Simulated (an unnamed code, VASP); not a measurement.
**One calculation of MoI, two programs**

```
Mo I
1.0
     3.62326    0.00000    0.00000
     0.00000    3.62326    0.00000
     0.00000    0.00000    5.04208
Mo I
1 1
Direct
  0.50000 0.50000 0.50000
  0.00000 0.00000 0.50000
```

The cell was built by a generator and needn't be a form met in nature.

Alike in both runs: task relaxation of cell and atoms; functional LDA; k mesh 5 × 5 × 4; occupations fermi-dirac, width 0.05 eV; spin-orbit coupling, no magnetisation.

```csv
,VASP,unnamed code
version,VASP 6.6.1,unnamed code
potentials or method,"VASP PAW LDA potentials, release 64 (Mo_sv, I)",unnamed-code PAW
plane-wave cutoff (eV),600,420
valence electrons in the cell,21,31
```

|  | VASP | unnamed code | unnamed code less VASP |
| --- | --- | --- | --- |
| gap on the k mesh at the Fermi level, each at its own relaxed structure (eV) | none | none | - |
| relaxed volume (Å³/atom) | 22.50 | 22.47 | -0.027 |
| relaxed cell length with the largest relative difference (Å) | 3.136 | 3.133 | -0.0029 |
| energy change over the relaxation (meV/atom) | -668 | -672 | -4.5 |

A gap of «none» marks a metal or a gap that the smearing closes. The two sets of potentials don't hold the same shells in valence.

Caveats: the volume moved by over 15 %; the plane-wave basis is chosen anew once the cell has moved, so the energies of steps on either side of that aren't comparable (unnamed code); the PAW data sets come from PBE, with cores solved anew for the run's functional, which leaves a small shift of forces and pressure (unnamed code).

How long it took:

|  | VASP | unnamed code |
| --- | --- | --- |
| wall time | not given | 54 s |
| run on | 1 core | 2 threads |
| processor | Intel Xeon Platinum 8259CL (Skylake/Cascade Lake) | Arm Neoverse V2 |
| launch command | `mpirun -np 1 vasp_ncl > vasp.out` | `dft run input.yaml --threads 2 --pin off --max-ram 5632MiB --backend cpu --events-out ev --progress --plain --runs-dir out` |

Each run was timed once on a shared host, so it is rough. The unnamed code's time covers its whole relaxation, of 12 steps. The unnamed code was a development build. These times show the scale of the cost.
